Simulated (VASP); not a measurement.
Ab initio molecular dynamics of Pd, 27 atoms on a 1×1×1 Γ-centred mesh, 50 steps of 2 fs from the perfect lattice with velocities for 500 K (Nosé-Hoover thermostat). Computed with PBE GGA, VASP's PBE PAW potentials (set 64) (plane waves; VASP).

Last frame:

```
Pd
1.0
    0.00000     5.83500     5.83500
    5.83500     0.00000     5.83500
    5.83500     5.83500     0.00000
Pd
27
Direct
  0.99884   0.02826   0.97092
  0.99500   0.02702   0.28404
  0.01182   0.94618   0.66673
  0.00602   0.32198   0.98750
  0.97411   0.29071   0.38212
  0.04084   0.32956   0.63514
  0.99176   0.71088   0.01778
  0.01957   0.66173   0.34433
  0.96235   0.66288   0.67558
  0.33412   0.98720   0.02996
  0.30810   0.03986   0.32172
  0.36712   0.99292   0.60910
  0.33778   0.34226   0.97660
  0.37785   0.30570   0.34198
  0.30664   0.35763   0.67936
  0.31608   0.62907   0.04271
  0.33814   0.68036   0.32849
  0.34529   0.64558   0.68786
  0.63970   0.99366   0.02881
  0.70003   0.97282   0.31371
  0.67215   0.01615   0.66049
  0.66344   0.36712   0.96202
  0.64499   0.34645   0.36148
  0.66908   0.32265   0.66006
  0.68564   0.65381   0.99993
  0.66592   0.68185   0.32644
  0.62760   0.68571   0.70516
```

Problem. Give the radial distribution function of this frame (0.1 Å smoothing).

Solution. 
```
r (Å) | g(r)
    0.900 |  0.00
    1.000 |  0.00
    1.100 |  0.00
    1.200 |  0.00
    1.300 |  0.00
    1.400 |  0.00
    1.500 |  0.00
    1.600 |  0.00
    1.700 |  0.00
    1.800 |  0.00
    1.900 |  0.00
    2.000 |  0.00
    2.100 |  0.00
    2.200 |  0.05
    2.300 | #### 0.39
    2.400 | ############# 1.36
    2.500 | ######################## 2.61
    2.600 | ############################## 3.22
    2.700 | ############################ 3.03
    2.800 | ####################### 2.50
    2.900 | ################### 2.02
    3.000 | ############## 1.53
    3.100 | ######### 1.01
    3.200 | ###### 0.62
    3.300 | ### 0.37
    3.400 | ## 0.26
    3.500 | ### 0.29
    3.600 | #### 0.41
    3.700 | ##### 0.53
    3.800 | ###### 0.59
    3.900 | ###### 0.69
    4.000 | ####### 0.73
    4.100 | ###### 0.63
    4.200 | ##### 0.51
    4.300 | ##### 0.49
    4.400 | ####### 0.74
    4.500 | ############ 1.26
    4.600 | ################# 1.80
    4.700 | ################### 2.08
    4.800 | ################### 1.99
    4.900 | ############### 1.63
    5.000 | ############ 1.25
```
The highest peak lies at 2.60 Å.

Over the second half of the run the temperature averaged 395 K and the pressure 22.0 GPa; the conserved energy drifted by -0.3 meV/atom. The run is too short for converged averages, and the Γ point alone samples so small a cell crudely: the electronic free energy falls from −118.1 eV for the perfect lattice to below −122 eV as the atoms move, so the lattice distorts spuriously. The position and width of the first peak reflect that distortion and are not those of real fcc Pd at this temperature. The high pressure is likewise not that of real Pd: it reflects the Γ-only sampling and the fixed, unrelaxed lattice, and it is not corrected for Pulay stress at the 300 eV cutoff.

The cell is a supercell, built from Pd (fcc). Its lattice is the typed one, not relaxed at this level.
